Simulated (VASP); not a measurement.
VASP input:

### POSCAR
```
MgSe
1
    0.0000000000     2.7846000000     2.7846000000
    2.7846000000     0.0000000000     2.7846000000
    2.7846000000     2.7846000000     0.0000000000
Mg Se
1 2
Direct
  0.0000000000   0.0000000000   0.0000000000
  0.5000000000   0.5000000000   0.5000000000
  0.5000000000   0.5000000000   0.5000000000
```

**INCAR**
```
SYSTEM = MgSe
PREC = Accurate
ENCUT = 400
EDIFF = 1E-6
NELM = 40
ALGO = Normal
LREAL = .FALSE.
LASPH = .TRUE.
ISMEAR = 0
SIGMA = 0.05
GGA = PE
LMAXMIX = 4
LWAVE = .FALSE.
LCHARG = .FALSE.
ISIF = 2
```

KPOINTS:
```
Automatic mesh
0
Gamma
6 6 6
0 0 0
```

POTCAR, in this order: Mg Se (PBE.64 set). Program: vasp_std.

Question: What happens when VASP runs on this input?

Answer: There is a fault: one atom is typed twice, on or next to the same site. VASP stops with an error: EDDAV: Call to ZHEGV failed. Returncode = 16 2 16 ----> I REFUSE TO CONTINUE WITH THIS SICK JOB ... BYE!!! <----

standard output:
```
...
 WARNING: CNORMN: search vector ill defined
 WARNING: CNORMN: search vector ill defined
DAV:  11    -0.138341348559E+03    0.11828E-02   -0.74703E-03   361   0.516E-01    0.385E-02
 WARNING: CNORMN: search vector ill defined
 WARNING: CNORMN: search vector ill defined
 WARNING: CNORMN: search vector ill defined
 WARNING: CNORMN: search vector ill defined
 WARNING: CNORMN: search vector ill defined
 WARNING: CNORMN: search vector ill defined
 WARNING: CNORMN: search vector ill defined
 WARNING: CNORMN: search vector ill defined
DAV:  12    -0.138341339544E+03    0.90150E-05   -0.28846E-04   409   0.107E-01    0.911E-02
 WARNING: CNORMN: search vector ill defined
 WARNING: CNORMN: search vector ill defined
 WARNING: CNORMN: search vector ill defined
 WARNING: CNORMN: search vector ill defined
 WARNING: CNORMN: search vector ill defined
 WARNING: CNORMN: search vector ill defined
 WARNING: CNORMN: search vector ill defined
 WARNING: CNORMN: search vector ill defined
 WARNING: CNORMN: search vector ill defined
 WARNING: CNORMN: search vector ill defined
DAV:  13    -0.138341343257E+03   -0.37128E-05   -0.54567E-05   361   0.270E-02    0.806E-03
 WARNING: CNORMN: search vector ill defined
 WARNING: CNORMN: search vector ill defined
 WARNING: CNORMN: search vector ill defined
 WARNING: CNORMN: search vector ill defined
 WARNING: CNORMN: search vector ill defined
 WARNING: CNORMN: search vector ill defined
 WARNING: CNORMN: search vector ill defined
 WARNING: CNORMN: search vector ill defined
 WARNING: CNORMN: search vector ill defined
DAV:  14    -0.138341345188E+03   -0.19316E-05   -0.25741E-05   265   0.824E-03    0.181E-02
 WARNING: CNORMN: search vector ill defined
 WARNING: CNORMN: search vector ill defined
 WARNING: CNORMN: search vector ill defined
 WARNING: CNORMN: search vector ill defined
 WARNING: CNORMN: search vector ill defined
 WARNING: CNORMN: search vector ill defined
 WARNING: CNORMN: search vector ill defined
 WARNING: CNORMN: search vector ill defined
 WARNING: CNORMN: search vector ill defined
 WARNING: CNORMN: search vector ill defined
DAV:  15    -0.138341346190E+03   -0.10023E-05   -0.12534E-05   249   0.573E-03    0.698E-03

 -----------------------------------------------------------------------------
|                                                                             |
|     EEEEEEE  RRRRRR   RRRRRR   OOOOOOO  RRRRRR      ###     ###     ###     |
|     E        R     R  R     R  O     O  R     R     ###     ###     ###     |
|     E        R     R  R     R  O     O  R     R     ###     ###     ###     |
|     EEEEE    RRRRRR   RRRRRR   O     O  RRRRRR       #       #       #      |
|     E        R   R    R   R    O     O  R   R                               |
|     E        R    R   R    R   O     O  R    R      ###     ###     ###     |
|     EEEEEEE  R     R  R     R  OOOOOOO  R     R     ###     ###     ###     |
|                                                                             |
|     EDDAV: Call to ZHEGV failed. Returncode = 16 2 16                       |
|                                                                             |
|       ---->  I REFUSE TO CONTINUE WITH THIS SICK JOB ... BYE!!! <----       |
|                                                                             |
 -----------------------------------------------------------------------------
```

To mend it, correct POSCAR.
### POSCAR
```
MgSe
1
    0.0000000000     2.7846000000     2.7846000000
    2.7846000000     0.0000000000     2.7846000000
    2.7846000000     2.7846000000     0.0000000000
Mg Se
1 1
Direct
  0.0000000000   0.0000000000   0.0000000000
  0.5000000000   0.5000000000   0.5000000000
```
The mended run (PBE GGA, plane waves, VASP's PBE PAW potentials (set 64)) converges, and its OSZICAR ends with
```
   1 F= -.74763575E+01 E0= -.74763575E+01  d E =-.943625E-11
```
